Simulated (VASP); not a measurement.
# Ta2Rh (P4/mmm) in VASP: relaxation of cell and atoms with PBE

Aim: the relaxation of cell and atoms of Ta2Rh with PBE.

Everything below comes from runs of VASP 6.6.1. Logs are shortened: lines on timing, memory, paths and dates and some standing lists are left out, and cuts for length are marked.

### 1 The structure

It takes space group P4/mmm (No. 123, tetragonal). The conventional cell has a = 4.033 Å, b = 4.033 Å, c = 2.657 Å, α = 90.00°, β = 90.00°, γ = 90.00°. Around Ta (site symmetry mmm) lie 4 Rh at 2.41 Å and 2 Ta at 2.66 Å. Rh (site symmetry 4/mmm) is surrounded by 8 Ta at 2.41 Å and 2 Rh at 2.66 Å.

The cell was built by a generator and needn't be a form met in nature.

### 2 Relaxation of cell and atoms, PBE

INCAR reads:

```
  PREC = Accurate
  ENCUT = 600
  EDIFF = 1E-7
  ISMEAR = 1
  SIGMA = 0.1
  LREAL = F
  LASPH = T
  NELM = 100
  ALGO = Normal
  ISIF = 3
  LWAVE = F
  LCHARG = F
  GGA = PE
  IBRION = 2
  NSW = 40
  EDIFFG = -0.005
```

KPOINTS reads:

```
Automatic mesh
0
Gamma
  7 7 10
```

POSCAR reads:

```
Ta2Rh
1.0
    4.0333288300      0.0000000000      0.0000000000
    0.0000000000      4.0333288300      0.0000000000
    0.0000000000      0.0000000000      2.6569806900
Ta Rh
2 1
Direct
    0.0000000000      0.5000000000      0.5000000000
    0.5000000000      0.0000000000      0.5000000000
    0.0000000000      0.0000000000      0.0000000000
```

Potentials or basis: VASP PAW PBE potentials, release 64 (Ta_pv, Rh_pv).

Started as:

```sh
cat potpaw_PBE.64/Ta_pv/POTCAR potpaw_PBE.64/Rh_pv/POTCAR > POTCAR
mpirun -np 1 vasp_std > vasp.out
```

OUTCAR:

```text
PREC = Accurate
   ENCUT = 600
   EDIFF = 1E-7
   ISMEAR = 1
   LREAL = F
   LASPH = T
   NELM = 100
   ISIF = 3
   GGA = PE
   IBRION = 2
   NSW = 40
   EDIFFG = -0.005

 ion  position               nearest neighbor table
   1  0.000  0.500  0.500-   3 2.41   3 2.41   3 2.41   3 2.41   2 2.85   2 2.85   2 2.85   2 2.85

   2  0.500  0.000  0.500-   3 2.41   3 2.41   3 2.41   3 2.41   1 2.85   1 2.85   1 2.85   1 2.85

   3  0.000  0.000  0.000-   1 2.41   2 2.41   1 2.41   2 2.41   1 2.41   1 2.41   2 2.41   2 2.41

  LATTYP: Found a simple tetragonal cell.
 ALAT       =     4.0333288300
 C/A-ratio  =     0.6587562785

  Lattice vectors:

 A1 = (   4.0333288300,   0.0000000000,   0.0000000000)
 A2 = (   0.0000000000,   4.0333288300,   0.0000000000)
 A3 = (   0.0000000000,   0.0000000000,   2.6569806900)

Analysis of symmetry for initial positions (statically):
=====================================================================
 Subroutine PRICEL returns:
 Original cell was already a primitive cell.

 Routine SETGRP: Setting up the symmetry group for a
 simple tetragonal supercell.

 Subroutine GETGRP returns: Found 16 space group operations
 (whereof 16 operations were pure point group operations)
 out of a pool of 16 trial point group operations.

The static configuration has the point symmetry D_4h.

Analysis of symmetry for dynamics (positions and initial velocities):
=====================================================================
 Subroutine PRICEL returns:
 Original cell was already a primitive cell.

 Routine SETGRP: Setting up the symmetry group for a
 simple tetragonal supercell.

 Subroutine GETGRP returns: Found 16 space group operations
 (whereof 16 operations were pure point group operations)
 out of a pool of 16 trial point group operations.

The dynamic configuration has the point symmetry D_4h.

 Subroutine INISYM returns: Found 16 space group operations
 (whereof 16 operations are pure point group operations),
 and found     1 'primitive' translations

----------------------------------------------------------------------------------------

                                     Primitive cell

  volume of cell :      43.2231

  direct lattice vectors                    reciprocal lattice vectors
     4.033328830  0.000000000  0.000000000     0.247934161  0.000000000  0.000000000
     0.000000000  4.033328830  0.000000000     0.000000000  0.247934161  0.000000000
     0.000000000  0.000000000  2.656980690     0.000000000  0.000000000  0.376367056

  length of vectors
     4.033328830  4.033328830  2.656980690     0.247934161  0.247934161  0.376367056

  position of ions in fractional coordinates (direct lattice)
     0.000000000  0.500000000  0.500000000
     0.500000000  0.000000000  0.500000000
     0.000000000  0.000000000  0.000000000

  ion indices of the primitive-cell ions
   primitive index   ion index
                 1           1
                 2           2
                 3           3

----------------------------------------------------------------------------------------

 KPOINTS: Automatic mesh

Automatic generation of k-mesh.
 Grid dimensions read from file:
 generate k-points for:    7    7   10

 Generating k-lattice:

  Cartesian coordinates                     Fractional coordinates (reciprocal lattice)
     0.035419166  0.000000000  0.000000000     0.142857143  0.000000000  0.000000000
     0.000000000  0.035419166  0.000000000     0.000000000  0.142857143  0.000000000
     0.000000000  0.000000000  0.037636706     0.000000000  0.000000000  0.100000000

  Length of vectors
     0.035419166  0.035419166  0.037636706

  Shift w.r.t. Gamma in fractional coordinates (k-lattice)
     0.000000000  0.000000000  0.000000000

 Subroutine IBZKPT returns following result:
 ===========================================

 Found     60 irreducible k-points:

 Following reciprocal coordinates:
            Coordinates               Weight
  0.000000  0.000000  0.000000      1.000000
  0.142857  0.000000  0.000000      4.000000
  0.285714  0.000000  0.000000      4.000000
  0.428571  0.000000  0.000000      4.000000
  0.142857  0.142857  0.000000      4.000000
  0.285714  0.142857  0.000000      8.000000
[... 16 lines left out ...]
  0.285714  0.000000  0.200000      8.000000
  0.428571  0.000000  0.200000      8.000000
 [... further k-points ...]
   k-points           NKPTS =     60   k-points in BZ     NKDIM =     60   number of bands    NBANDS=     22
   number of dos      NEDOS =    301   number of ions     NIONS =      3
   total plane-waves  NPLWV =  24576
   dimension x,y,z NGX =    32 NGY =   32 NGZ =   24
   dimension x,y,z NGXF=    64 NGYF=   64 NGZF=   48
   ions per type =               2   1
   NGX,Y,Z   is equivalent  to a cutoff of  13.19, 13.19, 15.02 a.u.
   NGXF,Y,Z  is equivalent  to a cutoff of  26.38, 26.38, 30.03 a.u.
 SYSTEM =  unknown system
   PREC   = accura    normal or accurate (medium, high low for compatibility)
   ISTART =      0    job   : 0-new  1-cont  2-samecut
   ICHARG =      2    charge: 1-file 2-atom 10-const
   ISPIN  =      1    spin polarized calculation?
   LNONCOLLINEAR =      F non collinear calculations
   LSORBIT =      F    spin-orbit coupling
   LASPH  =      T    aspherical Exc in radial PAW
   ENCUT  =  600.0 eV  44.10 Ry    6.64 a.u.   8.06  8.06  5.31*2*pi/ulx,y,z
   NELM   =    100;   NELMIN=  2; NELMDL= -5     # of ELM steps
   EDIFF  = 0.1E-06   stopping-criterion for ELM
   LREAL  =      F    real-space projection
   EDIFFG = -.5E-02   stopping-criterion for IOM
   NSW    =     40    number of steps for IOM
   IBRION =      2    ionic relax: 0-MD 1-quasi-New 2-CG
   NFREE  =      1    steps in history (QN), initial steepest desc. (CG)
   ISIF   =      3    stress and relaxation
   ISYM   =      2    0-nonsym 1-usesym 2-fastsym
   POTIM  = 0.5000    time-step for ionic-motion
   TEBEG  =    0.0;   TEEND  =   0.0 temperature during run
   PSTRESS=    0.0 pullay stress
   NELECT =      37.0000    total number of electrons
   NUPDOWN=      -1.0000    fix difference up-down
   EMIN   =  10.00;   EMAX   =-10.00  energy-range for DOS
   EFERMI =   0.00;   METHOD = LEGACY
   ISMEAR =     1;   SIGMA  =   0.10  broadening in eV -4-tet -1-fermi 0-gaus
   EFERMI_NEDOS =   21; number of points for ismear=-14 and -15
   IALGO  =     38    algorithm
   IMIX   =      4    mixing-type and parameters
     AMIX     =   0.40;   BMIX     =  1.00
     AMIX_MAG =   1.60;   BMIX_MAG =  1.00
  volume/ion in A,a.u.               =      14.41        97.23
  Fermi-wavevector in a.u.,A,eV,Ry     =   1.554426  2.937440 32.874964  2.416242
  Thomas-Fermi vector in A             =   2.658514
   LORBIT       =      0    0 simple, 1 ext, 2 COOP (PROOUT), +10 PAW based schemes
   GGA     = PE    functional components
   LHFCALC =     F    Hartree Fock is set to
   AEXX    =    0.0000 exact exchange contribution
   IVDW    =     0    specifies the selected vdW correction
   LEPSILON=     F    determine dielectric tensor
   LRPA    =     F    only Hartree local field effects (RPA)
 conjugate gradient relaxation of ions
 non-spin polarized calculation
 Methfessel and Paxton  Order N= 1 SIGMA  =   0.10
  energy-cutoff  :      600.00
  volume of cell :       43.22
 maximum number of plane-waves:      1468
   NGX = 17   NGY = 17   NGZ = 11

--------------------------------------- Ionic step        1  -------------------------------------------

 number of electron      36.9999994 magnetization

 Free energy of the ion-electron system (eV)
  ---------------------------------------------------
  ext. energy  EPLUGINS =         0.00000000
  ---------------------------------------------------
  free energy    TOTEN  =       -25.86694361 eV

  energy without entropy =      -25.86701790  energy(sigma->0) =      -25.86696837

------------------------ aborting loop because EDIFF is reached ----------------------------------------

  FORCE on cell =-STRESS in cart. coord.  units (eV):
  Direction    XX          YY          ZZ          XY          YZ          ZX
  --------------------------------------------------------------------------------------
  -------------------------------------------------------------------------------------
  Total       27.4503499     27.4503499     30.8915604      0.0000000     -0.0000000      0.0000000
  in kB     1017.5196555   1017.5196555   1145.0772026      0.0000000     -0.0000000      0.0000000
  external PRESSURE =    1060.0388378 kB  Pullay stress =       0.0000000 kB
[... 22 lines left out ...]
  energy  without entropy=      -25.8670178973  energy(sigma->0) =      -25.86696837

--------------------------------------- Ionic step        2  -------------------------------------------

 number of electron      37.0000070 magnetization

 E-fermi :   0.4647     XC(G=0):  -8.1935

 val. band max:        0.4593243955   @ k =   0.2857   0.1429   0.1000
 cond. band min:       0.4655309790   @ k =   0.0000   0.0000   0.2000
 fundamental gap:      0.0062065835
 Fermi energy:         0.4646754024

 k-point     1 :       0.0000    0.0000    0.0000
  band No.  band energies     occupation
      1     -44.9909      2.00000
      2     -44.9909      2.00000
      3     -44.9863      2.00000
      4     -35.6394      2.00000
      5     -35.6394      2.00000
      6     -35.5865      2.00000
[... 658 lines left out ...]
  FREE ENERGIE OF THE ION-ELECTRON SYSTEM (eV)
  ---------------------------------------------------
  free  energy   TOTEN  =       -29.5124133551 eV

  energy  without entropy=      -29.5122774103  energy(sigma->0) =      -29.51236804

[... ionic steps 4 to 25 ...]

--------------------------------------- Ionic step       26  -------------------------------------------

 number of electron      36.9999987 magnetization

------------------------ aborting loop because EDIFF is reached ----------------------------------------

  FORCE on cell =-STRESS in cart. coord.  units (eV):
  Direction    XX          YY          ZZ          XY          YZ          ZX
  --------------------------------------------------------------------------------------
  -------------------------------------------------------------------------------------
  Total        0.0198091      0.0198091      0.0377348      0.0000000      0.0000000      0.0000000
  in kB        0.5431134      0.5431134      1.0345903      0.0000000      0.0000000      0.0000000
  external PRESSURE =       0.7069390 kB  Pullay stress =       0.0000000 kB
[... 59 lines left out ...]
  energy  without entropy=      -29.8768653096  energy(sigma->0) =      -29.87717598

--------------------------------------- Ionic step       28  -------------------------------------------

 number of electron      36.9999987 magnetization

 Free energy of the ion-electron system (eV)
  ---------------------------------------------------
  ext. energy  EPLUGINS =         0.00000000
  ---------------------------------------------------
  free energy    TOTEN  =       -29.87733431 eV

  energy without entropy =      -29.87689158  energy(sigma->0) =      -29.87718673

 E-fermi :   6.3294     XC(G=0): -11.9689

 val. band max:        6.3214895457   @ k =   0.4286   0.2857   0.2000
 cond. band min:       6.3527993617   @ k =   0.2857   0.1429   0.3000
 fundamental gap:      0.0313098159
 Fermi energy:         6.3294320306

 k-point     1 :       0.0000    0.0000    0.0000
  band No.  band energies     occupation
      1     -40.7988      2.00000
      2     -40.7673      2.00000
      3     -40.7673      2.00000
      4     -28.7088      2.00000
      5     -28.7088      2.00000
      6     -28.4359      2.00000
[... 621 lines left out ...]
  FREE ENERGIE OF THE ION-ELECTRON SYSTEM (eV)
  ---------------------------------------------------
  free  energy   TOTEN  =       -29.8773343143 eV

  energy  without entropy=      -29.8768915763  energy(sigma->0) =      -29.87718673

 reached required accuracy - stopping structural energy minimisation
```

It took 17 min on 1 thread of Intel Xeon Platinum 8259CL at 2.50GHz (Skylake/Cascade Lake), shared host; peak memory 0.23 GiB.

What came out:

```
Free energy                            : -29.8773 eV
Relaxed volume                         : 19.49 Å³/atom
Relaxed cell                           : a = 4.274 Å, b = 4.274 Å, c = 3.201 Å, α = 90.00°, β = 90.00°, γ = 90.00°
Space group after relaxing (to 0.05 Å) : P4/mmm (No. 123)
Energy gained by relaxing              : 1336.8 meV/atom
Ionic steps                            : 28
Pressure after relaxing                : 0.0 GPa
Band gap on the k mesh                 : none (metal or under the smearing width)
```

Step by step:
```tsv
step	energy change (eV)	largest force (eV/Å)	pressure (GPa)	volume (Å³)
1	0.0000	0.0000	106.00	43.22
2	7.8493	0.0000	-21.49	134.42
3	-3.6455	0.0000	-14.39	64.54
4	-3.8995	0.0000	-5.60	60.56
5	-3.9338	0.0000	0.33	58.51
6	-3.9335	0.0000	-0.73	58.85
7	-3.9380	0.0000	1.24	58.21
8	-3.9381	0.0000	1.78	58.04
9	-3.9400	0.0000	1.93	58.00
10	-3.9463	0.0000	2.35	57.85
11	-3.9588	0.0000	3.26	57.56
12	-3.9730	0.0000	5.36	56.92
13	-3.9045	0.0000	10.49	55.50
14	-3.9730	0.0000	6.01	56.74
15	-3.9760	0.0000	5.89	56.76
16	-3.9829	0.0000	5.51	56.85
17	-3.9865	0.0000	4.82	56.99
18	-3.9918	0.0000	4.21	57.17
19	-4.0036	0.0000	2.42	57.69
20	-4.0095	0.0000	-0.92	58.75
21	-4.0102	0.0000	-0.12	58.49
22	-4.0102	0.0000	-0.03	58.46
23	-4.0102	0.0000	-0.02	58.46
24	-4.0103	0.0000	0.00	58.46
25	-4.0104	0.0000	0.02	58.45
26	-4.0104	0.0000	0.07	58.44
27	-4.0104	0.0000	0.06	58.44
28	-4.0104	0.0000	-0.02	58.46
```

Final structure:
```
Ta Rh
1.0
     4.27363    0.00000    0.00000
     0.00000    4.27363    0.00000
     0.00000    0.00000    3.20108
Ta Rh
2 1
Direct
  0.00000 0.50000 0.50000
  0.50000 0.00000 0.50000
  0.00000 0.00000 0.00000
```

Caveat: the volume moved by over 15 % at a fixed basis, so the end points are rough. The run has no spin-orbit coupling, so splittings on Ta are missing.
